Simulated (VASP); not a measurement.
Data:

```yaml
crystal:
  lattice:
    - [0.00000, 2.43704, 2.43704]
    - [2.43704, 0.00000, 2.43704]
    - [2.43704, 2.43704, 0.00000]
  atoms:
    - { symbol: Eu, position: [0.00000, 0.00000, 0.00000] }
    - { symbol: O, position: [0.50000, 0.50000, 0.50000] }
```

Method: PW91 GGA, VASP's PBE PAW potentials (set 64) (plane waves; VASP). Numerical set-up: 520 eV cut-off, 9×9×9 Γ-centred mesh, Gaussian smearing of 0.050 eV, potentials Eu_2 O.

The 4f electrons are frozen in the core of the lanthanide potential, so 4f levels, which can set the real gap, and their magnetism are missing.

Task: Give the stress tensor in GPa (positive for a compressed cell).

Result: 
```
8.31  0.00  0.00
0.00  8.31  0.00
0.00  0.00  8.31
```
The pressure is its mean diagonal, 8.31 GPa.

The compound is EuO in the rock salt structure. This cell is one point of a volume scan, at 0.94 of the reference volume.
